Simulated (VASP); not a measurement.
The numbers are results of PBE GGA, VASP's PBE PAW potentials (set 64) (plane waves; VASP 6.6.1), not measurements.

The input files of a VASP run:

### KPOINTS
```
Regular mesh
0
gamma
 1 1 1
```

### INCAR
```
SYSTEM = Cd33Te31
PREC = Normal
ENCUT = 400
EDIFF = 1E-5
NELM = 100
ALGO = Fast
LREAL = Auto
LASPH = .TRUE.
ISMEAR = 0
SIGMA = 0.05
GGA = PE
LMAXMIX = 4
LWAVE = .FALSE.
LCHARG = .FALSE.
NELMIN = 4
ISYM = 0
NELECT = 581.0
ISPIN = 2
NUPDOWN = 1
MAGMOM = 64*0.0156
LORBIT = 10
IBRION = 2
ISIF = 2
NSW = 120
EDIFFG = -0.03
```

**POSCAR**
```
Cd33Te31
1.0
 13.2498873621   0.0000000000   0.0000000000
  0.0000000000  13.2498873621   0.0000000000
  0.0000000000   0.0000000000  13.2498873621
Cd Te
33 31
Cartesian
  6.6081302630   0.0076991293   0.0024321679
  9.9204262629   3.3214523850  13.2248259103
  9.9248554816  13.2240975243   3.3284645897
  0.0088947567  13.2426485617  13.2400689928
  3.3182769024   3.2924442727   0.0046039172
  6.6368567767   6.6074858786  13.2237865667
  9.9606746693   9.9352709385   0.0013842171
  3.3121730330  13.2479021222   3.2877968376
  6.4290768594   3.1123487920   3.1486261449
  8.2861959901   4.9682373593   4.9936948184
 10.1383780048   6.8197981994   3.1153990419
  6.6432836584  13.2132258234   6.6183637022
 10.1309013411   3.1192786368   6.8337803113
  9.9603199115   0.0016460547   9.9342818238
 13.2472589554   6.6418243237  13.2492590206
  3.3113237404   9.9400744507  13.2442995176
  0.0266010304   3.3231778714   3.3294377423
  3.2949644729   6.6097810413   3.3280619826
  6.6368323518   9.9573790977   3.3309843711
 13.2475570315   0.0061848314   6.6450318008
  3.2726877155   3.3282283085   6.6164009328
  6.4112601890   6.8149820839   6.8533632884
  9.9230195190   9.9636346425   6.6109734145
  3.3112977932  13.2480051547   9.9375992299
  6.6399360717   3.3230565064   9.9717568340
  9.9188585985   6.6158812192   9.9675438760
 13.2479711342   9.9372372973   3.2926741874
  0.0360221362   6.6148141925   6.6079746576
  3.3182227408   9.9323220727   6.6501948513
  0.0014445663   3.2859196029   9.9345425472
  3.3107576854   6.6537293197   9.9382230717
  6.5970185325   9.9366557240   9.9326903905
  0.0034381881   9.9387656096   9.9381027283
  8.3270624826   1.6633697828   1.6689996282
 11.5853379868   4.9286656962   1.6663047773
 11.5889354717   1.6617277892   4.9201154114
  1.6395520861   1.6584032666   1.6542521697
  4.9803785279   5.0153871073   1.6753727591
  8.2405875260   8.2638633023   1.6699944006
 11.5935946899  11.6080685224   1.6564092063
  4.9767595385   1.6641754952   5.0056671490
 11.5796141296   8.2636156222   5.0042495939
  8.2364947643   1.6616666701   8.2764065202
 11.5885656104   5.0167349588   8.2752045951
 11.5922152892   1.6560006977  11.6134581486
  1.6732589741   8.2798746901   1.6568434766
  4.9686554860  11.5736322016   1.6554910394
  1.6547957065   4.9741298439   4.9624907599
  4.9738938648   8.2736326576   4.9176598310
  8.2830128637  11.5881680992   4.9653056349
  1.6621153140   1.6517426383   8.2877555257
  4.9759504487   4.9346612636   8.2771729930
  8.3220744697   8.2713710966   8.2745811707
 11.5958743622  11.5790124628   8.2828598924
  4.9658363737   1.6529113182  11.5885774558
  8.2807495444   4.9707959669  11.6005330398
 11.5955052376   8.2848879957  11.5869436135
  1.6532461693  11.5862651318   4.9676435086
  1.6432921477   8.2860998317   8.2821591681
  4.9649489082  11.5999691021   8.2883793715
  1.6562919249   4.9708365592  11.6056213609
  4.9670359205   8.2805566552  11.6148866772
  8.2812599407  11.5918688961  11.6004551318
  1.6556199330  11.5929648207  11.5959873519
```

POTCAR, in this order: Cd Te (PBE.64 set). Program: vasp_gam.

Output

File OSZICAR:
```
...
DAV:   1    -0.149996866636E+03   -0.93535E-03   -0.12936E+01  1400   0.464E+00    0.445E-01
RMM:   2    -0.150002914358E+03   -0.60477E-02   -0.68183E-02  1392   0.404E-01    0.100E-01
RMM:   3    -0.150003820446E+03   -0.90609E-03   -0.94985E-03  1392   0.151E-01    0.104E-01
RMM:   4    -0.150003851042E+03   -0.30596E-04   -0.12843E-03  1393   0.568E-02    0.811E-02
RMM:   5    -0.150003840830E+03    0.10212E-04   -0.33074E-04  1376   0.288E-02    0.193E-02
RMM:   6    -0.150003847097E+03   -0.62673E-05   -0.51129E-05  1022   0.104E-02
   9 F= -.15000385E+03 E0= -.15000385E+03  d E =-.790824E-02  mag=     1.0000
       N       E                     dE             d eps       ncg     rms          rms(c)
DAV:   1    -0.150001665794E+03    0.21750E-02   -0.13129E+01  1392   0.468E+00    0.440E-01
RMM:   2    -0.150007827240E+03   -0.61614E-02   -0.69521E-02  1392   0.408E-01    0.102E-01
RMM:   3    -0.150008756249E+03   -0.92901E-03   -0.96910E-03  1392   0.153E-01    0.110E-01
RMM:   4    -0.150008787974E+03   -0.31725E-04   -0.13097E-03  1394   0.573E-02    0.851E-02
RMM:   5    -0.150008781686E+03    0.62884E-05   -0.34718E-04  1376   0.294E-02    0.199E-02
RMM:   6    -0.150008788017E+03   -0.63314E-05   -0.53078E-05  1035   0.106E-02
  10 F= -.15000879E+03 E0= -.15000879E+03  d E =-.128492E-01  mag=     1.0000
       N       E                     dE             d eps       ncg     rms          rms(c)
DAV:   1    -0.149981261040E+03    0.27521E-01   -0.52646E+01  1392   0.938E+00    0.904E-01
RMM:   2    -0.150006708663E+03   -0.25448E-01   -0.28633E-01  1392   0.838E-01    0.225E-01
RMM:   3    -0.150010406347E+03   -0.36977E-02   -0.38816E-02  1392   0.307E-01    0.220E-01
RMM:   4    -0.150010591806E+03   -0.18546E-03   -0.53336E-03  1394   0.116E-01    0.191E-01
RMM:   5    -0.150010500284E+03    0.91522E-04   -0.15137E-03  1392   0.610E-02    0.420E-02
RMM:   6    -0.150010529782E+03   -0.29498E-04   -0.22115E-04  1193   0.218E-02    0.303E-02
RMM:   7    -0.150010524333E+03    0.54498E-05   -0.46381E-05   981   0.963E-03
  11 F= -.15001052E+03 E0= -.15001052E+03  d E =-.145855E-01  mag=     1.0000
       N       E                     dE             d eps       ncg     rms          rms(c)
DAV:   1    -0.150005111652E+03    0.54181E-02   -0.11231E+01  1392   0.433E+00    0.423E-01
RMM:   2    -0.150010362694E+03   -0.52510E-02   -0.59674E-02  1392   0.377E-01    0.875E-02
RMM:   3    -0.150011164867E+03   -0.80217E-03   -0.84341E-03  1392   0.142E-01    0.938E-02
RMM:   4    -0.150011201492E+03   -0.36625E-04   -0.11599E-03  1392   0.536E-02    0.781E-02
RMM:   5    -0.150011183295E+03    0.18197E-04   -0.29456E-04  1377   0.270E-02    0.189E-02
RMM:   6    -0.150011188916E+03   -0.56211E-05   -0.43492E-05  1002   0.987E-03
  12 F= -.15001119E+03 E0= -.15001119E+03  d E =-.152501E-01  mag=     1.0000
       N       E                     dE             d eps       ncg     rms          rms(c)
DAV:   1    -0.150005445668E+03    0.57376E-02   -0.26302E+01  1392   0.655E+00    0.583E-01
RMM:   2    -0.150016768819E+03   -0.11323E-01   -0.12955E-01  1392   0.552E-01    0.137E-01
RMM:   3    -0.150018468479E+03   -0.16997E-02   -0.18146E-02  1394   0.203E-01    0.129E-01
RMM:   4    -0.150018506446E+03   -0.37967E-04   -0.23442E-03  1397   0.754E-02    0.108E-01
RMM:   5    -0.150018443845E+03    0.62601E-04   -0.68850E-04  1392   0.400E-02    0.236E-02
RMM:   6    -0.150018453140E+03   -0.92946E-05   -0.91153E-05  1135   0.140E-02
  13 F= -.15001845E+03 E0= -.15001845E+03  d E =-.726422E-02  mag=     1.0000
       N       E                     dE             d eps       ncg     rms          rms(c)
DAV:   1    -0.150017966019E+03    0.47783E-03   -0.37168E+00  1472   0.247E+00    0.209E-01
RMM:   2    -0.150019540004E+03   -0.15740E-02   -0.18106E-02  1392   0.205E-01    0.492E-02
RMM:   3    -0.150019783397E+03   -0.24339E-03   -0.25666E-03  1392   0.766E-02    0.515E-02
RMM:   4    -0.150019783877E+03   -0.48005E-06   -0.33790E-04  1394   0.283E-02    0.339E-02
RMM:   5    -0.150019784777E+03   -0.90004E-06   -0.85468E-05  1114   0.143E-02
  14 F= -.15001978E+03 E0= -.15001978E+03  d E =-.859586E-02  mag=     1.0000
       N       E                     dE             d eps       ncg     rms          rms(c)
DAV:   1    -0.150012879707E+03    0.69042E-02   -0.14879E+01  1392   0.493E+00    0.434E-01
RMM:   2    -0.150019232610E+03   -0.63529E-02   -0.73128E-02  1392   0.413E-01    0.101E-01
RMM:   3    -0.150020207066E+03   -0.97446E-03   -0.10347E-02  1393   0.154E-01    0.983E-02
RMM:   4    -0.150020224118E+03   -0.17051E-04   -0.13645E-03  1397   0.572E-02    0.765E-02
RMM:   5    -0.150020204209E+03    0.19908E-04   -0.37225E-04  1392   0.296E-02    0.188E-02
RMM:   6    -0.150020209956E+03   -0.57469E-05   -0.51421E-05  1040   0.105E-02
  15 F= -.15002021E+03 E0= -.15002021E+03  d E =-.902104E-02  mag=     1.0000
       N       E                     dE             d eps       ncg     rms          rms(c)
DAV:   1    -0.150017476652E+03    0.27276E-02   -0.58044E+00  1392   0.308E+00    0.279E-01
RMM:   2    -0.150019934638E+03   -0.24580E-02   -0.28206E-02  1392   0.256E-01    0.650E-02
RMM:   3    -0.150020309651E+03   -0.37501E-03   -0.40351E-03  1394   0.959E-02    0.581E-02
RMM:   4    -0.150020308720E+03    0.93125E-06   -0.50976E-04  1394   0.353E-02    0.422E-02
RMM:   5    -0.150020300936E+03    0.77847E-05   -0.13437E-04  1202   0.179E-02    0.110E-02
RMM:   6    -0.150020301920E+03   -0.98447E-06   -0.18413E-05   887   0.630E-03
  16 F= -.15002030E+03 E0= -.15002030E+03  d E =-.911300E-02  mag=     1.0000
       N       E                     dE             d eps       ncg     rms          rms(c)
DAV:   1    -0.150019686672E+03    0.61426E-03   -0.14502E+00  1408   0.154E+00    0.141E-01
RMM:   2    -0.150020298630E+03   -0.61196E-03   -0.70336E-03  1392   0.128E-01    0.318E-02
RMM:   3    -0.150020393080E+03   -0.94449E-04   -0.10015E-03  1392   0.480E-02    0.278E-02
RMM:   4    -0.150020393288E+03   -0.20808E-06   -0.13195E-04  1242   0.178E-02    0.178E-02
RMM:   5    -0.150020393578E+03   -0.29014E-06   -0.29109E-05   902   0.846E-03
  17 F= -.15002039E+03 E0= -.15002039E+03  d E =-.920466E-02  mag=     1.0000
       N       E                     dE             d eps       ncg     rms          rms(c)
DAV:   1    -0.150020288584E+03    0.10470E-03   -0.21889E-01  1440   0.598E-01    0.563E-02
RMM:   2    -0.150020379534E+03   -0.90951E-04   -0.10487E-03  1392   0.492E-02    0.127E-02
RMM:   3    -0.150020392930E+03   -0.13395E-04   -0.14791E-04  1154   0.184E-02    0.103E-02
RMM:   4    -0.150020392914E+03    0.15752E-07   -0.19515E-05   813   0.665E-03
  18 F= -.15002039E+03 E0= -.15002039E+03  d E =-.920400E-02  mag=     1.0000
       N       E                     dE             d eps       ncg     rms          rms(c)
DAV:   1    -0.150020366258E+03    0.26672E-04   -0.62189E-02  1456   0.319E-01    0.300E-02
RMM:   2    -0.150020392811E+03   -0.26553E-04   -0.30382E-04  1357   0.266E-02    0.660E-03
RMM:   3    -0.150020397089E+03   -0.42775E-05   -0.44145E-05   815   0.101E-02    0.562E-03
RMM:   4    -0.150020397169E+03   -0.80370E-07   -0.58470E-06   725   0.353E-03
  19 F= -.15002040E+03 E0= -.15002040E+03  d E =-.920825E-02  mag=     1.0000
       N       E                     dE             d eps       ncg     rms          rms(c)
DAV:   1    -0.150017479196E+03    0.29179E-02   -0.98182E+00  1392   0.397E+00    0.404E-01
RMM:   2    -0.150021844779E+03   -0.43656E-02   -0.50548E-02  1392   0.342E-01    0.875E-02
RMM:   3    -0.150022508101E+03   -0.66332E-03   -0.71679E-03  1394   0.128E-01    0.889E-02
RMM:   4    -0.150022511070E+03   -0.29693E-05   -0.92906E-04  1394   0.475E-02    0.644E-02
RMM:   5    -0.150022505065E+03    0.60054E-05   -0.26795E-04  1376   0.249E-02    0.159E-02
RMM:   6    -0.150022508231E+03   -0.31662E-05   -0.39997E-05  1002   0.889E-03
  20 F= -.15002251E+03 E0= -.15002251E+03  d E =-.211106E-02  mag=     1.0000
```

File OUTCAR:
```
------------------------ aborting loop because EDIFF is reached ----------------------------------------
  FORCE on cell =-STRESS in cart. coord.  units (eV):
  Direction    XX          YY          ZZ          XY          YZ          ZX
  --------------------------------------------------------------------------------------
  Total       -2.3813425     -2.3953677     -2.2751527     -0.0476656     -0.0039735     -0.0098185
  in kB       -1.6401965     -1.6498566     -1.5670562     -0.0328306     -0.0027368     -0.0067627
  external PRESSURE =      -1.6190364 kB  Pullay stress =       0.0000000 kB
  volume of cell :     2326.14
      direct lattice vectors                 reciprocal lattice vectors
    13.249887362  0.000000000  0.000000000     0.075472340  0.000000000  0.000000000
     0.000000000 13.249887362  0.000000000     0.000000000  0.075472340  0.000000000
     0.000000000  0.000000000 13.249887362     0.000000000  0.000000000  0.075472340
  FREE ENERGIE OF THE ION-ELECTRON SYSTEM (eV)
  ---------------------------------------------------
  free  energy   TOTEN  =      -150.0225082312 eV

  energy  without entropy=     -150.0225082312  energy(sigma->0) =     -150.02250823

 total charge

# of ion       s       p       d       tot
------------------------------------------
    1        0.460   0.282   9.529  10.271
    2        0.462   0.284   9.530  10.275
    3        0.463   0.284   9.529  10.276
    4        0.460   0.282   9.530  10.272
    5        0.460   0.282   9.529  10.271
    6        0.463   0.284   9.530  10.277
    7        0.460   0.282   9.529  10.271
    8        0.460   0.282   9.529  10.271
    9        0.493   0.269   9.520  10.282
   10        0.701   0.044   9.510  10.255
   11        0.493   0.269   9.520  10.282
   12        0.463   0.284   9.530  10.276
   13        0.493   0.269   9.520  10.282
   14        0.460   0.282   9.529  10.271
   15        0.460   0.282   9.529  10.271
   16        0.460   0.282   9.530  10.272
   17        0.463   0.284   9.529  10.276
   18        0.463   0.284   9.529  10.276
   19        0.463   0.284   9.529  10.276
   20        0.460   0.282   9.529  10.271
   21        0.463   0.284   9.529  10.276
   22        0.493   0.270   9.520  10.282
   23        0.463   0.284   9.529  10.276
   24        0.460   0.283   9.530  10.273
   25        0.463   0.284   9.529  10.276
   26        0.463   0.284   9.529  10.276
   27        0.460   0.282   9.529  10.270
   28        0.463   0.284   9.530  10.276
   29        0.460   0.282   9.529  10.271
   30        0.460   0.282   9.529  10.271
   31        0.460   0.282   9.529  10.271
   32        0.460   0.282   9.529  10.271
   33        0.460   0.282   9.530  10.272
   34        1.355   2.030   0.018   3.403
   35        1.355   2.030   0.018   3.403
   36        1.355   2.030   0.018   3.403
   37        1.353   2.039   0.017   3.408
   38        1.355   2.031   0.018   3.404
   39        1.355   2.031   0.018   3.404
   40        1.353   2.039   0.017   3.408
   41        1.355   2.031   0.018   3.404
   42        1.355   2.030   0.018   3.403
   43        1.355   2.031   0.018   3.404
   44        1.355   2.031   0.018   3.404
   45        1.353   2.039   0.017   3.408
   46        1.352   2.039   0.017   3.409
   47        1.352   2.039   0.017   3.409
   48        1.353   2.044   0.018   3.415
   49        1.355   2.030   0.018   3.403
   50        1.353   2.044   0.018   3.415
   51        1.352   2.039   0.017   3.409
   52        1.355   2.030   0.018   3.403
   53        1.355   2.030   0.018   3.403
   54        1.352   2.039   0.017   3.409
   55        1.352   2.039   0.017   3.409
   56        1.353   2.045   0.018   3.415
   57        1.352   2.039   0.017   3.409
   58        1.354   2.031   0.017   3.402
   59        1.352   2.039   0.017   3.409
   60        1.352   2.039   0.017   3.409
   61        1.354   2.032   0.017   3.403
   62        1.352   2.039   0.017   3.408
   63        1.354   2.032   0.017   3.403
   64        1.353   2.040   0.017   3.410
--------------------------------------------------
tot         57.547  72.145 314.953 444.646

 magnetization (x)

# of ion       s       p       d       tot
------------------------------------------
    1        0.008   0.000  -0.000   0.008
    2        0.014   0.001  -0.000   0.014
    3        0.014   0.001  -0.000   0.014
    4        0.011   0.000  -0.000   0.011
    5        0.008   0.000  -0.000   0.008
    6        0.014   0.001  -0.000   0.014
    7        0.008   0.000  -0.000   0.008
    8        0.008   0.000  -0.000   0.008
    9        0.008   0.001  -0.000   0.009
   10        0.011   0.000  -0.000   0.011
   11        0.008   0.001  -0.000   0.009
   12        0.014   0.001  -0.000   0.015
   13        0.008   0.001  -0.000   0.009
   14        0.008   0.000  -0.000   0.008
   15        0.008   0.000  -0.000   0.008
   16        0.011   0.000  -0.000   0.011
   17        0.014   0.001  -0.000   0.014
...
```
(Selected blocks of OUTCAR.)

**CONTCAR**
```
Cd33Te31
   1.00000000000000
    13.2498873621000008    0.0000000000000000    0.0000000000000000
     0.0000000000000000   13.2498873621000008    0.0000000000000000
     0.0000000000000000    0.0000000000000000   13.2498873621000008
  Cd              Te
    33    31
Direct
     0.4988561433044873    0.9988569578798389    0.9992459270791623
     0.7503682190108035    0.2494539939437276    0.9963254620206750
     0.7504792243068392    0.9959880833006423    0.2496589197490839
     0.0008717722464878    0.9990107063949132    0.9992010540886100
     0.2491321792842328    0.2493246247484985    0.9994413053304771
     0.5000156432970148    0.4998779336445723    0.9964185506883511
     0.7507110865297885    0.7508450233158335    0.9991799810090914
     0.2492162468025241    0.9991489254392183    0.2492574980272907
     0.4786189539017844    0.2285806876018835    0.2292119400273456
     0.6247296262904185    0.3751835918204634    0.3767288238407844
     0.7712842115466176    0.5214853721111220    0.2288197040548582
     0.4997758925993827    0.9964268342127320    0.5003811314345510
     0.7714471655064937    0.2285631449582322    0.5217189308045892
     0.7507999951065772    0.9991781694487852    0.7508982051887614
     0.0011024137886883    0.5011185932474330    0.9991882618169202
     0.2495732705923351    0.7505076022907058    0.9994159745543074
     0.0037884629205052    0.2495789441994788    0.2497352948676604
     0.2459073941919657    0.5001204416743847    0.2500176903680997
     0.4997769638612731    0.7540786081254365    0.2502117162306402
     0.0009130545107069    0.9988240560067737    0.5013123398763369
     0.2452316709796175    0.2498039964870591    0.5005205101560757
     0.4789854657643766    0.5206666679841400    0.5213457941281572
     0.7498102526428285    0.7541705840244934    0.5003178972058383
     0.2496204321558828    0.9993012612495025    0.7507362518698678
     0.4996710939039373    0.2498144069491123    0.7546477504394056
     0.7501733905403254    0.5003792465938685    0.7546445722913578
     0.0008911129005455    0.7506648269737681    0.2494434422659441
     0.0037390963123910    0.5000795770388869    0.5003641957231446
     0.2493035220510810    0.7508031694755924    0.5010094907609045
     0.0008293068029288    0.2492762091873466    0.7509995622918236
     0.2492466072647309    0.5008473999178177    0.7508514295521037
     0.4990775373855745    0.7506647884367204    0.7510118429722599
     0.0006855471605947    0.7504161420295986    0.7505632720568668
     0.6279258271477607    0.1232557898439212    0.1236925927841099
     0.8765285892333570    0.3719996776108045    0.1235730211835606
     0.8766238309285259    0.1232273655781476    0.3722163922515011
     0.1253505234749385    0.1243540471115394    0.1244850503690701
     0.3736644055130277    0.3781131325846688    0.1239533787815287
     0.6217148601759472    0.6265540497870017    0.1237353765681417
     0.8756926847984046    0.8744136712320603    0.1244734889010433
     0.3731576855677335    0.1235590951210093    0.3786294615435979
     0.8763112767729706    0.6264839164213004    0.3786328964700922
     0.6216670321369385    0.1236195133066486    0.6269056525092547
     0.8763325425954225    0.3782635265234131    0.6268444238917700
     0.8756318160299169    0.1243383492778407    0.8747418706958261
     0.1247627040858410    0.6255507694877898    0.1246499927658571
     0.3744571931415707    0.8752449099682214    0.1246815128214865
     0.1247680994393541    0.3748891815052663    0.3750455489150742
     0.3736631634535799    0.6262026276241062    0.3720939742295565
     0.6249982752884748    0.8753977269550639    0.3750987709710112
     0.1244649707917626    0.1242250370411019    0.6260116494811907
     0.3734528764941639    0.3715668437971583    0.6266119793215864
     0.6281608288444596    0.6262759922994845    0.6266888321947538
     0.8753937998527016    0.8752591497173934    0.6257069377818760
     0.3743043341105124    0.1243595618690310    0.8757120100148937
     0.6250713894853096    0.3748550957033480    0.8752511030849497
     0.8757119366403839    0.6256864769186059    0.8755741984146185
     0.1250700193371767    0.8749784397429907    0.3751224159611828
     0.1254154320804518    0.6254945250305125    0.6256042137507153
     0.3744689040367064    0.8745447106073565    0.6257460396382328
     0.1251116610891079    0.3749984307199574    0.8750540954989735
     0.3746682142701349    0.6252190464931516    0.8749411976737264
     0.6249883928937823    0.8749811803628983    0.8749660038131396
     0.1251487751258560    0.8748185886456369    0.8749291948463310
```

OUTCAR:
```
 val. band max:        2.3589183468   @ k =   0.0000   0.0000   0.0000

 cond. band min:       2.3855119346   @ k =   0.0000   0.0000   0.0000


 Fermi energy:         2.6305804772

 spin component 1

 k-point     1 :       0.0000    0.0000    0.0000
  band No.  band energies     occupation
      1      -9.1351      1.00000
      2      -8.9564      1.00000
      3      -8.9558      1.00000
      4      -8.9528      1.00000
      5      -8.9140      1.00000
      6      -8.9135      1.00000
      7      -8.8754      1.00000
      8      -8.8749      1.00000
      9      -8.8746      1.00000
     10      -8.8487      1.00000
     11      -8.8363      1.00000
     12      -8.8334      1.00000
     13      -8.8332      1.00000
     14      -8.7841      1.00000
     15      -8.7830      1.00000
     16      -8.7683      1.00000
     17      -8.7523      1.00000
     18      -8.7511      1.00000
     19      -8.7475      1.00000
     20      -8.7122      1.00000
     21      -8.7119      1.00000
     22      -8.7103      1.00000
     23      -8.7100      1.00000
     24      -8.7096      1.00000
     25      -8.6958      1.00000
     26      -8.6459      1.00000
     27      -8.6422      1.00000
     28      -8.6417      1.00000
     29      -8.6184      1.00000
     30      -8.6180      1.00000
     31      -8.5980      1.00000
     32      -6.6334      1.00000
     33      -6.6284      1.00000
     34      -6.6250      1.00000
     35      -6.5578      1.00000
     36      -6.5549      1.00000
     37      -6.5546      1.00000
     38      -6.5303      1.00000
     39      -6.5300      1.00000
     40      -6.5296      1.00000
     41      -6.5238      1.00000
     42      -6.5235      1.00000
     43      -6.5235      1.00000
     44      -6.5056      1.00000
     45      -6.5054      1.00000
     46      -6.5015      1.00000
     47      -6.5010      1.00000
     48      -6.5007      1.00000
     49      -6.4910      1.00000
...
```

The cell is charged, with a uniform compensating background. The supercell is sampled at Γ alone, which is coarse: total energies, pressure and levels can be off, energies of defects by several tenths of an eV. Unless said otherwise, spin-orbit coupling is left out, though it shifts the bands of the heavy elements here.

The cell is a supercell with a defect, built from CdTe (zinc blende): Cd_Te, charge +1.
